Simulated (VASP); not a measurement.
OSZICAR of a VASP run on ZnF2 (rutile):

File OSZICAR:
```
       N       E                     dE             d eps       ncg     rms          rms(c)
DAV:   1     0.592032024740E+03    0.59203E+03   -0.27587E+04  1488   0.228E+03
DAV:   2     0.408165349018E+02   -0.55122E+03   -0.52910E+03  1647   0.533E+02
DAV:   3    -0.255467781572E+02   -0.66363E+02   -0.65946E+02  1775   0.194E+02
DAV:   4    -0.270192688060E+02   -0.14725E+01   -0.14715E+01  1663   0.313E+01
DAV:   5    -0.270333994462E+02   -0.14131E-01   -0.14129E-01  1748   0.300E+00    0.132E+01
DAV:   6    -0.246437997494E+02    0.23896E+01   -0.70536E+00  2422   0.474E+01    0.839E+00
DAV:   7    -0.247399280998E+02   -0.96128E-01   -0.20686E+00  1509   0.101E+01    0.523E+00
DAV:   8    -0.247631475383E+02   -0.23219E-01   -0.78014E-01  2359   0.186E+01    0.198E+00
DAV:   9    -0.246913202928E+02    0.71827E-01   -0.31331E-01  2679   0.175E+01    0.199E-01
DAV:  10    -0.246970070149E+02   -0.56867E-02   -0.53896E-02  1509   0.176E+00    0.242E-01
DAV:  11    -0.246962259385E+02    0.78108E-03   -0.26741E-03  2480   0.128E+00    0.729E-02
DAV:  12    -0.246962994061E+02   -0.73468E-04   -0.94604E-04  1642   0.222E-01    0.245E-02
DAV:  13    -0.246962882553E+02    0.11151E-04   -0.28541E-05  1963   0.180E-01    0.800E-03
DAV:  14    -0.246962884840E+02   -0.22870E-06   -0.14982E-05  1985   0.972E-02    0.598E-03
DAV:  15    -0.246962882019E+02    0.28213E-06   -0.59432E-06  2085   0.580E-02    0.346E-03
DAV:  16    -0.246962880608E+02    0.14110E-06   -0.10620E-06  2223   0.121E-02    0.458E-04
DAV:  17    -0.246962880745E+02   -0.13741E-07   -0.79658E-08   954   0.380E-03
   1 F= -.24696288E+02 E0= -.24696288E+02  d E =-.246963E+02
       N       E                     dE             d eps       ncg     rms          rms(c)
DAV:   1    -0.246977503170E+02   -0.14623E-02   -0.31912E-01  1488   0.433E+00    0.314E-01
DAV:   2    -0.246979260269E+02   -0.17571E-03   -0.12918E-02  1775   0.992E-01    0.178E-01
DAV:   3    -0.246973822752E+02    0.54375E-03   -0.36473E-04  2175   0.279E-01    0.522E-02
DAV:   4    -0.246973518370E+02    0.30438E-04   -0.18091E-04  1962   0.125E-01    0.115E-02
DAV:   5    -0.246973533657E+02   -0.15287E-05   -0.24977E-05  1600   0.514E-02    0.458E-03
DAV:   6    -0.246973534229E+02   -0.57216E-07   -0.18954E-06  1787   0.226E-02    0.218E-03
DAV:   7    -0.246973534971E+02   -0.74199E-07   -0.40864E-07  1682   0.170E-02
   2 F= -.24697353E+02 E0= -.24697353E+02  d E =-.106542E-02
       N       E                     dE             d eps       ncg     rms          rms(c)
DAV:   1    -0.246997032400E+02   -0.23498E-02   -0.11256E+00  1488   0.813E+00    0.591E-01
DAV:   2    -0.247003084835E+02   -0.60524E-03   -0.45551E-02  1782   0.187E+00    0.335E-01
DAV:   3    -0.246983896411E+02    0.19188E-02   -0.12995E-03  2107   0.538E-01    0.991E-02
DAV:   4    -0.246982802247E+02    0.10942E-03   -0.65068E-04  1939   0.241E-01    0.218E-02
DAV:   5    -0.246982857666E+02   -0.55418E-05   -0.91381E-05  1579   0.977E-02    0.988E-03
DAV:   6    -0.246982861205E+02   -0.35392E-06   -0.65009E-06  1852   0.409E-02    0.459E-03
DAV:   7    -0.246982863774E+02   -0.25689E-06   -0.14889E-06  1796   0.331E-02    0.195E-03
DAV:   8    -0.246982863028E+02    0.74539E-07   -0.36775E-07  1477   0.128E-02
   3 F= -.24698286E+02 E0= -.24698286E+02  d E =-.199823E-02
```

### Question
Which electronic solver shows in the log?

### Answer
It is blocked Davidson (ALGO = Normal, or the opening steps of other solvers). The INCAR had ALGO = Normal.

### Question
Can the final energy be trusted as converged?

### Answer
The calculation finished and met its thresholds. It stopped with EDIFF = 1E-7, NELM = 100, NSW = 30 and EDIFFG = -0.01 after 3 ionic steps (PBEsol GGA, plane waves, VASP's PBE PAW potentials (set 64)).

The compound is ZnF2 in the rutile structure. This cell is one point of a volume scan, at 1.03 of the reference volume. Symmetry was kept, so distortions that lower it aren't found.
